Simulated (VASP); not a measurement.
Level of theory: AM05 GGA, VASP's PBE PAW potentials (set 64) (plane waves; VASP).

Input for VASP

INCAR:
```
ALGO = Normal
EDIFF = 1E-7
ENCUT = 520
GGA = AM
ISIF = 2
ISMEAR = -5
LASPH = .TRUE.
LCHARG = .TRUE.
LMAXMIX = 6
LORBIT = 11
LREAL = .FALSE.
LWAVE = .FALSE.
NEDOS = 601
NELM = 100
PREC = Accurate
SYSTEM = HgS
```

File KPOINTS:
```
Automatic mesh
0
Gamma
12 12 12
0 0 0
```

File POSCAR:
```
HgS
1
    0.0000000000     2.9531853136     2.9531853136
    2.9531853136     0.0000000000     2.9531853136
    2.9531853136     2.9531853136     0.0000000000
Hg S
1 1
Direct
  0.0000000000   0.0000000000   0.0000000000
  0.2500000000   0.2500000000   0.2500000000
```

POTCAR, in this order: Hg S (PBE.64 set). Program: vasp_std.

The resulting files:

**OSZICAR**
```
       N       E                     dE             d eps       ncg     rms          rms(c)
DAV:   1     0.114370915103E+03    0.11437E+03   -0.88136E+03  1896   0.125E+03
DAV:   2    -0.146055445937E+00   -0.11452E+03   -0.10938E+03  2102   0.286E+02
DAV:   3    -0.513897986678E+01   -0.49929E+01   -0.49701E+01  2327   0.612E+01
DAV:   4    -0.517870433546E+01   -0.39724E-01   -0.39717E-01  2012   0.565E+00
DAV:   5    -0.517930997490E+01   -0.60564E-03   -0.60563E-03  2302   0.688E-01    0.104E+01
DAV:   6    -0.479439383582E+01    0.38492E+00   -0.80907E-01  2768   0.141E+01    0.781E+00
DAV:   7    -0.478427227183E+01    0.10122E-01   -0.16282E-01  1942   0.340E+00    0.333E+00
DAV:   8    -0.478171977952E+01    0.25525E-02   -0.19931E-02  2077   0.208E+00    0.253E-01
DAV:   9    -0.478145389354E+01    0.26589E-03   -0.26372E-03  2197   0.876E-01    0.748E-02
DAV:  10    -0.478148850519E+01   -0.34612E-04   -0.22484E-04  2017   0.175E-01    0.646E-02
DAV:  11    -0.478149792559E+01   -0.94204E-05   -0.15689E-05  2232   0.340E-02    0.532E-02
DAV:  12    -0.478151692200E+01   -0.18996E-04   -0.30474E-05  1892   0.556E-02    0.283E-02
DAV:  13    -0.478151658320E+01    0.33880E-06   -0.74691E-06  2212   0.239E-02    0.125E-02
DAV:  14    -0.478151674050E+01   -0.15729E-06   -0.85500E-07  2042   0.964E-03    0.439E-03
DAV:  15    -0.478151678268E+01   -0.42180E-07   -0.30402E-07  1922   0.676E-03
   1 F= -.47815168E+01 E0= -.47815168E+01  d E =0.000000E+00
```

File OUTCAR:
```
------------------------ aborting loop because EDIFF is reached ----------------------------------------
  FORCE on cell =-STRESS in cart. coord.  units (eV):
  Direction    XX          YY          ZZ          XY          YZ          ZX
  --------------------------------------------------------------------------------------
  Total       -0.0029608     -0.0029608     -0.0029608      0.0000000      0.0000000     -0.0000000
  in kB       -0.0920914     -0.0920914     -0.0920914      0.0000000      0.0000000     -0.0000000
  external PRESSURE =      -0.0920914 kB  Pullay stress =       0.0000000 kB
  volume of cell :       51.51
      direct lattice vectors                 reciprocal lattice vectors
     0.000000000  2.953185314  2.953185314    -0.169308711  0.169308711  0.169308711
     2.953185314  0.000000000  2.953185314     0.169308711 -0.169308711  0.169308711
     2.953185314  2.953185314  0.000000000     0.169308711  0.169308711 -0.169308711
  FREE ENERGIE OF THE ION-ELECTRON SYSTEM (eV)
  ---------------------------------------------------
  free  energy   TOTEN  =        -4.7815167827 eV

  energy  without entropy=       -4.7815167827  energy(sigma->0) =       -4.78151678

 total charge

# of ion       s       p       d       tot
------------------------------------------
    1        0.681   0.409   9.401  10.490
    2        1.335   2.295   0.000   3.630
--------------------------------------------------
tot          2.016   2.704   9.401  14.121
```
(Selected blocks of OUTCAR.)

For a metal the tetrahedron method with Blöchl corrections gives inexact stress and forces.

The compound is HgS in the zinc blende structure, metacinnabar; cinnabar is the stable form. It was relaxed first.
